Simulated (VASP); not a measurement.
A convergence study with VASP on Ho (space group no. 194 when undisturbed): a few settings are varied, all else stays as given below, so the limit is that of these other settings. One atom is moved off its site, so that forces are finite.

```xyz
2
Lattice="1.7954 -3.1097 0.0000 1.7954 3.1097 0.0000 0.0000 0.0000 5.6369" Properties=species:S:1:pos:R:3 pbc="T T T"
Ho     1.7954     1.0366     1.4592
Ho     1.7954    -1.0366     4.2276
```
Starting moments (μB, in the order of the record's atoms Ho Ho): 4.0 4.0.

Calculation: PBE GGA, VASP's PBE PAW potentials (set 64) (plane waves; VASP). The last row used: 300 eV cut-off, 18×18×10 Γ-centred mesh, Gaussian smearing of 0.010 eV, potentials Ho.

| setting | E extrapolated to zero smearing (eV/atom) | pressure (GPa) | largest force (eV/Å) | spin moment, without spin–orbit coupling (μB per cell) | irreducible k-points |
|---|---|---|---|---|---|
| SIGMA = 1.0 | -6.4991 | 2.67 | 0.191 | 7.305 | 330 |
| SIGMA = 0.2 | -6.4438 | 1.36 | 0.208 | 7.242 | 330 |
| SIGMA = 0.1 | -6.4357 | 1.13 | 0.207 | 7.172 | 330 |
| SIGMA = 0.05 | -6.4646 | 1.32 | 0.170 | 7.133 | 330 |
| SIGMA = 0.02 | -6.4646 | 1.19 | 0.170 | 7.118 | 330 |
| SIGMA = 0.01 | -6.4646 | 1.20 | 0.169 | 7.115 | 330 |

Left out are rungs that failed or repeat a setting and relaxations that didn't move; long series are thinned to 24 rows.

The structure is a typed Ho crystal (space group no. 194). The cell was not relaxed at this level, it is distorted from the ideal structure. The spin order is the one that the start imposed; others were not tried in this run.

The jump between SIGMA = 0.1 and 0.05 is not smearing convergence: the runs ended in different electronic states. In one and the same state a wider smearing can only lower the free energy, yet it is -12.903 eV per cell at 0.1 and -12.936 eV at 0.05, so the run at 0.1 is in a higher state. Open 4f shells in plain PBE often have several such solutions. Only the rows from 0.05 down agree with each other closely in energy and force, and the wider ones should not be read as one series with them.
